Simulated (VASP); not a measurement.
Computed with PBEsol GGA, VASP's PBE PAW potentials (set 64) (plane waves; VASP 6.6.1).

VASP ran on this input.

POSCAR:
```
TaC
1
    0.0000000000     2.2300000000     2.2300000000
    2.2300000000     0.0000000000     2.2300000000
    2.2300000000     2.2300000000     0.0000000000
Ta C
1 1
Direct
  0.0000000000   0.0000000000   0.0000000000
  0.5000000000   0.5000000000   0.5000000000
```

**KPOINTS**
```
Automatic mesh
0
gamma
  13 13 13
0 0 0
```

INCAR:
```
SYSTEM = TaC
PREC = Accurate
ENCUT = 520
EDIFF = 1E-6
NELM = 100
ALGO = Normal
LREAL = .FALSE.
LASPH = .TRUE.
ISMEAR = 1
SIGMA = 0.1
GGA = PS
LMAXMIX = 6
LWAVE = .FALSE.
LCHARG = .FALSE.
IBRION = 2
ISIF = 3
NSW = 60
EDIFFG = -0.01
```

POTCAR, in this order: Ta_pv C (PBE.64 set). Program: vasp_std.

The resulting files:

### OSZICAR
```
       N       E                     dE             d eps       ncg     rms          rms(c)
DAV:   1     0.773821934034E+02    0.77382E+02   -0.82994E+03  1848   0.133E+03
DAV:   2    -0.236767402510E+02   -0.10106E+03   -0.96957E+02  2101   0.322E+02
DAV:   3    -0.267277489709E+02   -0.30510E+01   -0.29833E+01  2349   0.502E+01
DAV:   4    -0.267713442655E+02   -0.43595E-01   -0.43240E-01  2151   0.562E+00
DAV:   5    -0.267721898060E+02   -0.84554E-03   -0.83678E-03  2363   0.562E-01    0.252E+01
DAV:   6    -0.236239246117E+02    0.31483E+01   -0.14685E+01  2032   0.307E+01    0.988E+00
DAV:   7    -0.235555857400E+02    0.68339E-01   -0.31015E-01  2046   0.505E+00    0.586E+00
DAV:   8    -0.235257564305E+02    0.29829E-01   -0.72338E-02  1988   0.245E+00    0.355E-01
DAV:   9    -0.235245580782E+02    0.11984E-02   -0.99826E-03  2075   0.649E-01    0.180E-01
DAV:  10    -0.235242964043E+02    0.26167E-03   -0.15232E-03  2079   0.368E-01    0.270E-02
DAV:  11    -0.235242873323E+02    0.90719E-05   -0.47321E-05  2172   0.768E-02    0.169E-02
DAV:  12    -0.235242859281E+02    0.14043E-05   -0.62046E-06  2134   0.254E-02    0.655E-03
DAV:  13    -0.235242858064E+02    0.12163E-06   -0.24105E-07  1008   0.628E-03
   1 F= -.23524286E+02 E0= -.23524145E+02  d E =-.235243E+02
       N       E                     dE             d eps       ncg     rms          rms(c)
DAV:   1    -0.235968549590E+02   -0.72569E-01   -0.30326E+00  1863   0.249E+01    0.352E+00
DAV:   2    -0.235282514411E+02    0.68604E-01   -0.10076E-01  1872   0.427E+00    0.130E+00
DAV:   3    -0.235102467918E+02    0.18005E-01   -0.36849E-02  1965   0.229E+00    0.181E-01
DAV:   4    -0.235096798070E+02    0.56698E-03   -0.19237E-03  2212   0.531E-01    0.170E-01
DAV:   5    -0.235097432829E+02   -0.63476E-04   -0.18234E-04  2166   0.135E-01    0.173E-02
DAV:   6    -0.235097442665E+02   -0.98363E-06   -0.61200E-06  2116   0.288E-02
   2 F= -.23509744E+02 E0= -.23509606E+02  d E =0.145415E-01
       N       E                     dE             d eps       ncg     rms          rms(c)
DAV:   1    -0.235711162688E+02   -0.61373E-01   -0.15531E+00  1860   0.182E+01    0.248E+00
DAV:   2    -0.235363504550E+02    0.34766E-01   -0.52834E-02  1878   0.301E+00    0.908E-01
DAV:   3    -0.235276352329E+02    0.87152E-02   -0.17515E-02  1974   0.150E+00    0.133E-01
DAV:   4    -0.235272463145E+02    0.38892E-03   -0.12247E-03  2224   0.431E-01    0.114E-01
DAV:   5    -0.235272660022E+02   -0.19688E-04   -0.94501E-05  2161   0.974E-02    0.129E-02
DAV:   6    -0.235272657939E+02    0.20826E-06   -0.36607E-06  2044   0.207E-02
   3 F= -.23527266E+02 E0= -.23527125E+02  d E =-.297999E-02
```

OUTCAR:
```
------------------------ aborting loop because EDIFF is reached ----------------------------------------
  FORCE on cell =-STRESS in cart. coord.  units (eV):
  Direction    XX          YY          ZZ          XY          YZ          ZX
  --------------------------------------------------------------------------------------
  Total       -0.0036137     -0.0036137     -0.0036137     -0.0000000     -0.0000000      0.0000000
  in kB       -0.2639767     -0.2639767     -0.2639767     -0.0000000     -0.0000000      0.0000000
  external PRESSURE =      -0.2639767 kB  Pullay stress =       0.0000000 kB
  volume of cell :       21.93
      direct lattice vectors                 reciprocal lattice vectors
     0.000000000  2.221711785  2.221711785    -0.225051694  0.225051694  0.225051694
     2.221711785 -0.000000000  2.221711785     0.225051694 -0.225051694  0.225051694
     2.221711785  2.221711785 -0.000000000     0.225051694  0.225051694 -0.225051694
  FREE ENERGIE OF THE ION-ELECTRON SYSTEM (eV)
  ---------------------------------------------------
  free  energy   TOTEN  =       -23.5272657939 eV

  energy  without entropy=      -23.5268441999  energy(sigma->0) =      -23.52712526

 reached required accuracy - stopping structural energy minimisation
```
(Selected blocks of OUTCAR.)

CONTCAR:
```
TaC
   1.00000000000000
     0.0000000000000000    2.2217117846027268    2.2217117846027268
     2.2217117846027268   -0.0000000000000000    2.2217117846027268
     2.2217117846027268    2.2217117846027268   -0.0000000000000000
  Ta              C
     1     1
Direct
     0.0000000000000000    0.0000000000000000    0.0000000000000000
     0.5000000000000000    0.5000000000000000    0.5000000000000000
```

OUTCAR:
```
 val. band max:        8.2958624254   @ k =   0.3846   0.1538   0.0769

 cond. band min:       8.3356169019   @ k =   0.0769   0.0000   0.0000


 Fermi energy:         8.3105427221

 k-point     1 :       0.0000    0.0000    0.0000
  band No.  band energies     occupation
      1     -26.6548      2.00000
      2     -26.6548      2.00000
      3     -26.6548      2.00000
      4      -6.5201      2.00000
      5       6.9457      2.00000
      6       6.9457      2.00000
      7       6.9457      2.00000
      8       7.8822      2.00000
      9       7.8822      2.00000
     10       7.8822      2.00000
     11       8.9664     -0.00000

 k-point     2 :       0.0769    0.0000    0.0000
  band No.  band energies     occupation
      1     -26.7001      2.00000
      2     -26.6594      2.00000
      3     -26.6594      2.00000
      4      -6.3497      2.00000
      5       6.1404      2.00000
      6       6.5411      2.00000
      7       6.5411      2.00000
      8       7.4572      2.00000
      9       7.4572      2.00000
     10       8.3356      0.59004
     11      10.1328     -0.00000

 k-point     3 :       0.1538    0.0000    0.0000
  band No.  band energies     occupation
      1     -26.8237      2.00000
      2     -26.6719      2.00000
      3     -26.6719      2.00000
      4      -5.8590      2.00000
      5       4.8143      2.00000
      6       5.4230      2.00000
      7       5.4230      2.00000
      8       7.8170      2.00000
      9       7.8170      2.00000
     10       8.8050     -0.00000
     11      11.8755      0.00000

 k-point     4 :       0.2308    0.0000    0.0000
  band No.  band energies     occupation
      1     -26.9934      2.00000
      2     -26.6894      2.00000
      3     -26.6894      2.00000
      4      -5.1038      2.00000
      5       3.4119      2.00000
      6       4.4135      2.00000
      7       4.4135      2.00000
      8       8.5255     -0.00959
      9       8.5255     -0.00959
...
```

Unless said otherwise, spin-orbit coupling is left out, though it shifts the bands of the heavy elements here.

The compound is TaC in the rock salt structure. This run relaxes it. Symmetry was kept, so distortions that lower it aren't found. The electron count is odd and the run is not spin-polarised, which forces a metal.
